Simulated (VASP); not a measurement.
Here is the system:

```
CuGaSe2
1.0
   -2.57570     2.57570     5.10758
    2.57570    -2.57570     5.10758
    2.57570     2.57570    -5.10758
Ga Cu Se
2 2 4
Direct
  0.50000   0.50000   0.00000
  0.25000   0.75000   0.50000
  0.00000   0.00000   0.00000
  0.75000   0.25000   0.50000
  0.87500   0.88485   0.50985
  0.11515   0.62500   0.99015
  0.37500   0.36515   0.49015
  0.63485   0.12500   0.00985
```

Method: PBEsol GGA, VASP's PBE PAW potentials (set 64) (plane waves; VASP 6.6.1). Numerical set-up: 500 eV cut-off, 6×6×6 Γ-centred mesh, Gaussian smearing of 0.050 eV, potentials Ga_d Cu Se.

Energy and stress use the plane-wave basis of the starting cell, which is already compressed: its pressure is about 30 GPa.

Question: The ions, cell shape and volume at an external pressure of 45.0 GPa are relaxed. Give the cell that the relaxation ends in.

Answer: 
```
CuGaSe2
1.0
   -2.51926     2.51926     4.99130
    2.51926    -2.51926     4.99130
    2.51926     2.51926    -4.99130
Ga Cu Se
2 2 4
Direct
  0.50000   0.50000   0.00000
  0.25000   0.75000   0.50000
  0.00000   0.00000   0.00000
  0.75000   0.25000   0.50000
  0.87500   0.88516   0.51016
  0.11484   0.62500   0.98984
  0.37500   0.36484   0.48984
  0.63516   0.12500   0.01016
```
Space group I-42d (122), at a tolerance of 0.03 Å.

Question: How do energy and volume change from the first to the last step?

Answer: The energy (σ→0) changes by +255.2 meV/atom and the volume by -6.5 %, in 8 ionic steps.

The compound is CuGaSe2 in the chalcopyrite structure. This run relaxes it under an external pressure of 45 GPa, where this structure is hypothetical: the real compound turns into a denser, rock-salt-like phase at a much lower pressure. Symmetry was kept, so distortions that lower it aren't found.
